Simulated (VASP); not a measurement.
# Adsorption sites of OH on Ag(100), part 4 of 6

Aim: adsorption energies of OH on the high-symmetry sites of Ag(100), at a coverage of 1/4.

VASP 6.6.1, plane waves and PAW; the level of theory is named at each step.

So far. Step 6 (The free molecule): The run ended after 3 ionic steps, 0.002 eV below its first step, once the forces on the free atoms met EDIFFG = -0.03. Step 6 (The free molecule): Energy at zero smearing: -7.71115 eV.

**7. Relaxing the adsorbate, site ontop**

This step: PBEsol; plane waves and PAW (Ag, O, H) (VASP 6.6.1).

System of this step: Ag16HO (Ag(100)). The cell holds 18 atoms: 16 Ag, 1 O and 1 H. Cell: a = 5.729 Å, b = 5.729 Å, c = 21.076 Å, α = 90.0°, β = 90.0°, γ = 90.0°. It derives from Ag. OH over the ontop site of Ag(100). Vacuum lies along c.

The adsorbate starts over a high-symmetry site, and it relaxes with the upper layers within that symmetry.

The input, INCAR:

```
SYSTEM = Ag16HO
PREC = Normal
ENCUT = 440
EDIFF = 1E-05
NELM = 120
ISMEAR = 1
SIGMA = 0.15
LREAL = Auto
ALGO = Fast
GGA = PS
NBANDS = 113
LASPH = .TRUE.
LORBIT = 11
LWAVE = .FALSE.
LCHARG = .FALSE.
KPAR = 2
NCORE = 2
IBRION = 2
NSW = 50
ISIF = 2
EDIFFG = -0.03
POTIM = 0.4
MAXMIX = 40
IDIPOL = 3
LDIPOL = .TRUE.
DIPOL = 0.5 0.5 0.528
```

The input, POSCAR:

```
Ag16HO
1.0
    5.7288599428      0.0000000000      0.0000000000
    0.0000000000      5.7288599428      0.0000000000
    0.0000000000      0.0000000000     21.0763735710
Ag O H
16 1 1
Selective dynamics
Direct
    0.2500000000      0.2500000000      0.3558486900  F F F
    0.7500000000      0.2500000000      0.3558486900  F F F
    0.2500000000      0.7500000000      0.3558486900  F F F
    0.7500000000      0.7500000000      0.3558486900  F F F
    0.0000000000      0.0000000000      0.4519495600  F F F
    0.5000000000      0.0000000000      0.4519495600  F F F
    0.0000000000      0.5000000000      0.4519495600  F F F
    0.5000000000      0.5000000000      0.4519495600  F F F
    0.2500000000      0.2500000000      0.5487188900  T T T
    0.7500000000      0.2500000000      0.5487188900  T T T
    0.2500000000      0.7500000000      0.5487188900  T T T
    0.7500000000      0.7500000000      0.5487188900  T T T
    0.0000000000      0.0000000000      0.6423821100  T T T
    0.5000000000      0.0000000000      0.6423821100  T T T
    0.0000000000      0.5000000000      0.6423821100  T T T
    0.5000000000      0.5000000000      0.6423821100  T T T
    0.0000000000      0.0000000000      0.7325304400  T T T
    0.0000000000      0.0000000000      0.7790280000  T T T
```

The input, KPOINTS:

```
Automatic mesh
0
Gamma
4 4 1
0 0 0
```

The projector-augmented-wave data sets are Ag, O and H (PBE family, release 64).

On the command line:

```bash
$ mpirun -np 4 vasp_std
```

What it wrote:

```text
[banner, memory and clock lines left out]
running    4 mpi-ranks, on    1 nodes
[...]
[... a notice as in an earlier step ...]

 LDA part: xc-table for (Slater+PW92), standard interpolation
 POSCAR, INCAR and KPOINTS ok, starting setup
[...]
entering main loop
       N       E                     dE             d eps       ncg     rms          rms(c)
DAV:   1     0.109186676893E+04    0.10919E+04   -0.78568E+04  1364   0.124E+03
DAV:   2    -0.117925674801E+02   -0.11037E+04   -0.10502E+04  1466   0.294E+02
DAV:   3    -0.646266293683E+02   -0.52834E+02   -0.51639E+02  1496   0.601E+01
DAV:   4    -0.657303763974E+02   -0.11037E+01   -0.11019E+01  1480   0.886E+00
[...]
RMM:  22    -0.577456974069E+02   -0.43684E-04   -0.15868E-06   409   0.240E-03    0.894E-04
RMM:  23    -0.577457149002E+02   -0.17493E-04   -0.94004E-07   342   0.212E-03    0.347E-04
RMM:  24    -0.577457182408E+02   -0.33406E-05   -0.29937E-07   261   0.175E-03
   1 F= -.57745718E+02 E0= -.57741581E+02  d E =-.577457E+02
[... from here on, the cycles between the ionic steps are left out ...]
   2 F= -.57404659E+02 E0= -.57398665E+02  d E =0.341059E+00
   5 F= -.57862010E+02 E0= -.57856562E+02  d E =-.490325E-01
   9 F= -.57869609E+02 E0= -.57864271E+02  d E =-.511199E-02
  13 F= -.57871590E+02 E0= -.57866363E+02  d E =-.172349E-02
  17 F= -.57873287E+02 E0= -.57868094E+02  d E =-.340109E-03
  21 F= -.57875756E+02 E0= -.57870214E+02  d E =-.636353E-03
  25 F= -.57876035E+02 E0= -.57870403E+02  d E =-.915498E-03
  29 F= -.57877120E+02 E0= -.57871199E+02  d E =-.108568E-02
  33 F= -.57877153E+02 E0= -.57871179E+02  d E =-.111775E-02
  37 F= -.57877591E+02 E0= -.57871713E+02  d E =-.291821E-03
  41 F= -.57877648E+02 E0= -.57871814E+02  d E =-.348879E-03
  45 F= -.57877889E+02 E0= -.57872094E+02  d E =-.938171E-04
  49 F= -.57878191E+02 E0= -.57872312E+02  d E =-.753740E-04
  50 F= -.57878269E+02 E0= -.57872370E+02  d E =-.787588E-04
[...]
trial-energy change:   -0.000079  1 .order   -0.000051   -0.000056   -0.000045
 step:   1.8927(harm=  2.4362)  dis= 0.00405  next Energy=   -57.878336 (dE=-0.145E-03)
```

Wall time 21 min (4 MPI ranks of Intel Xeon Platinum 8488C (Sapphire Rapids), shared host); peak memory 1.3 GiB.

Parts of OUTCAR (step 7):

```text
 dipolmoment           0.000000      0.000000      0.094843 electrons x Angstroem

 k-point     1 :       0.0000    0.0000    0.0000
  band No.  band energies     occupation
    ...
     87      -0.6458      2.00000
     88       0.1140      2.00045
     89       0.1140      2.00045
     90       0.1265      2.00069
     91       0.1852      2.00419
     92       0.6374      0.11563
     93       0.6388      0.10836
     94       0.7393     -0.06787
     95       1.0886     -0.00000
     96       1.0886     -0.00000
    ...

  Total       -4.7104908     -4.7104908     -1.0843222      0.0000000      0.0000000      0.0000000
  in kB      -10.9104948    -10.9104948     -2.5115200      0.0000000      0.0000000      0.0000000
  external PRESSURE =      -8.1108365 kB  Pullay stress =       0.0000000 kB

 POSITION                                       TOTAL-FORCE (eV/Angst)
 -----------------------------------------------------------------------------------
      1.43221      1.43221      7.50000         0.029321      0.029321      0.132453
      4.29664      1.43221      7.50000        -0.029321      0.029321      0.132453
      1.43221      4.29664      7.50000         0.029321     -0.029321      0.132453
      4.29664      4.29664      7.50000        -0.029321     -0.029321      0.132453
      0.00000      0.00000      9.52546        -0.000000     -0.000000     -0.152864
      2.86443      0.00000      9.52546         0.000000     -0.000000     -0.149840
      0.00000      2.86443      9.52546         0.000000     -0.000000     -0.149840
      2.86443      2.86443      9.52546         0.000000     -0.000000     -0.142145
      1.42743      1.42743     11.55200        -0.002144     -0.002144      0.001891
      4.30143      1.42743     11.55200         0.002144     -0.002144      0.001891
      1.42743      4.30143     11.55200        -0.002144      0.002144      0.001891
      4.30143      4.30143     11.55200         0.002144      0.002144      0.001891
      0.00000      0.00000     13.51928        -0.000000     -0.000000      0.034612
      2.86443      0.00000     13.56185        -0.000000     -0.000000      0.006420
[...]
-----------------------------------------------------------------------------------
    total drift:                                0.000000      0.000000      0.053381

  FREE ENERGIE OF THE ION-ELECTRON SYSTEM (eV)
  ---------------------------------------------------
  free  energy   TOTEN  =       -57.8782693984 eV

  energy  without entropy=      -57.8605718374  energy(sigma->0) =      -57.87237021

 vacuum level on the upper side and lower side of the slab         5.194         4.634

[... 7 parts as in an earlier step ...]

[... 12 further parts left out ...]
[key lines of the parts left out:]
E-fermi :   0.5395
```

The steps of the relaxation (22 of 50):

```tsv
step	energy less that of the first step (eV)	largest force (eV/Å)
1	0.0000	2.6953
3	-0.0673	1.5239
6	-0.1183	0.4159
8	-0.1218	0.2085
10	-0.1241	0.2121
13	-0.1259	0.2155
15	-0.1270	0.0894
17	-0.1276	0.0897
20	-0.1299	0.0967
22	-0.1302	0.1187
24	-0.1303	0.1768
27	-0.1312	0.1196
29	-0.1314	0.0874
31	-0.1314	0.0653
34	-0.1315	0.0414
36	-0.1317	0.0646
38	-0.1319	0.0353
41	-0.1319	0.0626
43	-0.1320	0.0454
45	-0.1322	0.0364
48	-0.1325	0.0358
50	-0.1326	0.0346
```

The atoms that moved most (Å):

```tsv
atom	dx	dy	dz	length
O17	0.000	0.000	0.108	0.108
H18	0.000	0.000	0.098	0.098
Ag16	0.000	0.000	-0.056	0.056
Ag14	0.000	0.000	0.023	0.023
Ag15	0.000	0.000	0.023	0.023
Ag13	0.000	0.000	-0.020	0.020
Ag12	0.005	0.005	-0.013	0.015
Ag10	0.005	-0.005	-0.013	0.015
```

The relaxed structure:

```
Ag O H
1.0
     5.72886    0.00000    0.00000
     0.00000    5.72886    0.00000
     0.00000    0.00000   21.07637
Ag O H
16 1 1
Direct
  0.25000 0.25000 0.35585
  0.75000 0.25000 0.35585
  0.25000 0.75000 0.35585
  0.75000 0.75000 0.35585
  0.00000 0.00000 0.45195
  0.50000 0.00000 0.45195
  0.00000 0.50000 0.45195
  0.50000 0.50000 0.45195
  0.24916 0.24916 0.54810
  0.75084 0.24916 0.54810
  0.24916 0.75084 0.54810
  0.75084 0.75084 0.54810
  0.00000 0.00000 0.64144
  0.50000 0.00000 0.64346
  0.00000 0.50000 0.64346
  0.50000 0.50000 0.63972
  0.00000 0.00000 0.73767
  0.00000 0.00000 0.78367
```

The run used up its steps with a largest force of 0.03 eV/Å at its last finished step, so it is continued.

**8. Going on with the relaxation**

The relaxation goes on from its last finished geometry.

Changes to INCAR since step 7:

```diff
@@ -17,3 +17,3 @@
 NCORE = 2
-IBRION = 2
+IBRION = 1
 NSW = 50
@@ -21,3 +21,3 @@
 EDIFFG = -0.03
-POTIM = 0.4
+POTIM = 0.3
 MAXMIX = 40
```

The input, POSCAR:

```
Ag16HO
1.0
    5.7288599428      0.0000000000      0.0000000000
    0.0000000000      5.7288599428      0.0000000000
    0.0000000000      0.0000000000     21.0763735710
Ag O H
16 1 1
Selective dynamics
Direct
    0.2500000000      0.2500000000      0.3558486900  F F F
    0.7500000000      0.2500000000      0.3558486900  F F F
    0.2500000000      0.7500000000      0.3558486900  F F F
    0.7500000000      0.7500000000      0.3558486900  F F F
    0.0000000000      0.0000000000      0.4519495600  F F F
    0.5000000000      0.0000000000      0.4519495600  F F F
    0.0000000000      0.5000000000      0.4519495600  F F F
    0.5000000000      0.5000000000      0.4519495600  F F F
    0.2491640472      0.2491640472      0.5481019214  T T T
    0.7508359528      0.2491640472      0.5481019214  T T T
    0.2491640472      0.7508359528      0.5481019214  T T T
    0.7508359528      0.7508359528      0.5481019214  T T T
    0.0000000000      0.0000000000      0.6414425161  T T T
    0.5000000000      0.0000000000      0.6434622498  T T T
    0.0000000000      0.5000000000      0.6434622498  T T T
    0.5000000000      0.5000000000      0.6397233871  T T T
    0.0000000000      0.0000000000      0.7376680931  T T T
    0.0000000000      0.0000000000      0.7836727138  T T T
```

KPOINTS is that of step 7.

On the command line:

```bash
$ mpirun -np 4 vasp_std
```

What it wrote:

```text
[... set-up lines as in an earlier step ...]
 entering main loop
       N       E                     dE             d eps       ncg     rms          rms(c)
DAV:   1     0.109054382757E+04    0.10905E+04   -0.78549E+04  1364   0.124E+03
DAV:   2    -0.123232012074E+02   -0.11029E+04   -0.10493E+04  1467   0.294E+02
DAV:   3    -0.649899076334E+02   -0.52667E+02   -0.51501E+02  1496   0.601E+01
DAV:   4    -0.660891327275E+02   -0.10992E+01   -0.10972E+01  1488   0.889E+00
DAV:   5    -0.661139998077E+02   -0.24867E-01   -0.24864E-01  1616   0.127E+00    0.235E+01
RMM:   6    -0.588757176628E+02    0.72383E+01   -0.25945E+01  1360   0.159E+01    0.166E+01
RMM:   7    -0.614106524673E+02   -0.25349E+01   -0.58237E+00  1359   0.538E+00    0.119E+01
RMM:   8    -0.594168620752E+02    0.19938E+01   -0.30662E+00  1358   0.402E+00    0.683E+00
RMM:   9    -0.580686497713E+02    0.13482E+01   -0.21014E+00  1370   0.297E+00    0.323E+00
RMM:  10    -0.579929465351E+02    0.75703E-01   -0.21432E-01  1358   0.124E+00    0.338E+00
RMM:  11    -0.579018062021E+02    0.91140E-01   -0.34063E-01  1393   0.883E-01    0.930E-01
RMM:  12    -0.578925380431E+02    0.92682E-02   -0.11004E-02  1359   0.306E-01    0.775E-01
RMM:  13    -0.578806442008E+02    0.11894E-01   -0.65275E-03  1374   0.127E-01    0.411E-01
RMM:  14    -0.578776316526E+02    0.30125E-02   -0.13834E-02  1426   0.154E-01    0.227E-01
RMM:  15    -0.578771907066E+02    0.44095E-03   -0.17448E-03  1371   0.704E-02    0.275E-02
RMM:  16    -0.578774011162E+02   -0.21041E-03   -0.90241E-05  1140   0.242E-02    0.208E-02
RMM:  17    -0.578775780904E+02   -0.17697E-03   -0.65405E-05   979   0.159E-02    0.215E-02
RMM:  18    -0.578776484007E+02   -0.70310E-04   -0.24701E-05   865   0.885E-03    0.135E-02
RMM:  19    -0.578779430615E+02   -0.29466E-03   -0.48355E-05   893   0.112E-02    0.141E-02
RMM:  20    -0.578780720841E+02   -0.12902E-03   -0.11854E-05   832   0.621E-03    0.467E-03
RMM:  21    -0.578781757401E+02   -0.10366E-03   -0.38873E-06   590   0.357E-03    0.156E-03
RMM:  22    -0.578782440258E+02   -0.68286E-04   -0.34274E-06   523   0.293E-03    0.268E-03
RMM:  23    -0.578782620942E+02   -0.18068E-04   -0.12005E-06   384   0.227E-03    0.117E-03
RMM:  24    -0.578782680434E+02   -0.59491E-05   -0.36518E-07   273   0.182E-03
   1 F= -.57878268E+02 E0= -.57872372E+02  d E =-.578783E+02
 BRION: g(F)=  0.102E-03 g(S)=  0.000E+00
 bond charge predicted
       N       E                     dE             d eps       ncg     rms          rms(c)
DAV:   1    -0.578782902187E+02   -0.28125E-04   -0.15990E-02  1407   0.316E-01    0.417E-02
RMM:   2    -0.578784540380E+02   -0.16382E-03   -0.60288E-04  1240   0.510E-02    0.944E-02
RMM:   3    -0.578783271060E+02    0.12693E-03   -0.58504E-05   876   0.187E-02    0.540E-02
RMM:   4    -0.578783005164E+02    0.26590E-04   -0.24931E-04   982   0.220E-02    0.250E-02
RMM:   5    -0.578782942723E+02    0.62441E-05   -0.14763E-05   741   0.738E-03
   2 F= -.57878294E+02 E0= -.57872406E+02  d E =-.262289E-04
 BRION: g(F)=  0.217E-03 g(S)=  0.000E+00 retain N=  1 mean eig= 0.37
 eig:   0.374
 bond charge predicted
       N       E                     dE             d eps       ncg     rms          rms(c)
DAV:   1    -0.578783418099E+02   -0.41294E-04   -0.38945E-03  1417   0.137E-01    0.176E-02
RMM:   2    -0.578783461563E+02   -0.43464E-05   -0.89431E-05   881   0.180E-02
   3 F= -.57878346E+02 E0= -.57872449E+02  d E =-.518840E-04
 BRION: g(F)=  0.302E-04 g(S)=  0.000E+00 retain N=  1 mean eig= 0.33
 eig:   0.330
 reached required accuracy - stopping structural energy minimisation
```

It took 2.9 min on 4 MPI ranks; peak memory 1.2 GiB.

From OUTCAR (step 8):

```text
   NELECT =     183.0000    total number of electrons

 dipolmoment           0.000000      0.000000      0.095681 electrons x Angstroem

 E-fermi :   0.5403

 k-point     1 :       0.0000    0.0000    0.0000
  band No.  band energies     occupation
    ...
     87      -0.6442      2.00000
     88       0.1147      2.00045
     89       0.1147      2.00045
     90       0.1275      2.00070
     91       0.1855      2.00414
     92       0.6381      0.11617
     93       0.6394      0.10909
     94       0.7400     -0.06790
     95       1.0899     -0.00000
     96       1.0899     -0.00000
    ...

  Total       -4.7751350     -4.7751350     -1.0899209      0.0000000      0.0000000      0.0000000
  in kB      -11.0602244    -11.0602244     -2.5244877      0.0000000      0.0000000      0.0000000
  external PRESSURE =      -8.2149788 kB  Pullay stress =       0.0000000 kB

 POSITION                                       TOTAL-FORCE (eV/Angst)
 -----------------------------------------------------------------------------------
      1.43221      1.43221      7.50000         0.029319      0.029319      0.131227
      4.29664      1.43221      7.50000        -0.029319      0.029319      0.131227
      1.43221      4.29664      7.50000         0.029319     -0.029319      0.131227
      4.29664      4.29664      7.50000        -0.029319     -0.029319      0.131227
      0.00000      0.00000      9.52546         0.000000     -0.000000     -0.154232
      2.86443      0.00000      9.52546         0.000000     -0.000000     -0.150550
      0.00000      2.86443      9.52546         0.000000     -0.000000     -0.150550
      2.86443      2.86443      9.52546         0.000000     -0.000000     -0.142243
      1.42730      1.42730     11.55215        -0.002530     -0.002530      0.004167
      4.30156      1.42730     11.55215         0.002530     -0.002530      0.004167
      1.42730      4.30156     11.55215        -0.002530      0.002530      0.004167
      4.30156      4.30156     11.55215         0.002530      0.002530      0.004167
      0.00000     -0.00000     13.52064         0.000000     -0.000000      0.024233
      2.86443     -0.00000     13.56205         0.000000     -0.000000      0.004409
      0.00000      2.86443     13.56205         0.000000     -0.000000      0.004409
      2.86443      2.86443     13.48348         0.000000     -0.000000      0.008841
      0.00000     -0.00000     15.54730         0.000000     -0.000000     -0.000688
      0.00000     -0.00000     16.51727         0.000000     -0.000000      0.014796
 -----------------------------------------------------------------------------------
    total drift:                                0.000000      0.000000      0.076488

  FREE ENERGIE OF THE ION-ELECTRON SYSTEM (eV)
  ---------------------------------------------------
  free  energy   TOTEN  =       -57.8783461563 eV

  energy  without entropy=      -57.8606537537  energy(sigma->0) =      -57.87244869

 vacuum level on the upper side and lower side of the slab         5.096         4.621

[... 9 parts as in an earlier step ...]

[... 9 further parts left out ...]
```

Hardly anything moved in the relaxation; the energy changed by under 0.2 meV an atom.

Numbers from this step:

| Quantity | Value |
| --- | --- |
| electronic cycles | 31 |
| electrons | 183 |
| free energy (TOTEN) | -57.8783 eV |
| energy at zero smearing | -57.8724 eV |
| Fermi energy | 0.5403 eV |
| dipole moment | 0, 0, 0.09568 e·Å |

The run ended after 3 ionic steps, 0.000 eV below its first step, once the forces on the free atoms met EDIFFG = -0.03.

VASP counts the dipole in electrons times Å, so a positive number points the physical dipole along −c.

(Continued in part 5 of 6.)

[Lines on the potential files, build, host, timing and source positions are cut from VASP's logs without a mark.]

[Logs are printed without paths, hosts, clocks, repeated set-up lines and the standing remarks that a program may print on its own settings, such as how far it seeks lower states.]

[Hosts, paths, dates, database ids (printed as entryN), source tags and the programs' standing remarks are cut or masked in the printed files.]

[Runs that stopped without an error message from VASP are left out.]

[In band tables of VASP the shares of atoms and orbitals are scaled to a sum of 1 inside the atoms' spheres.]
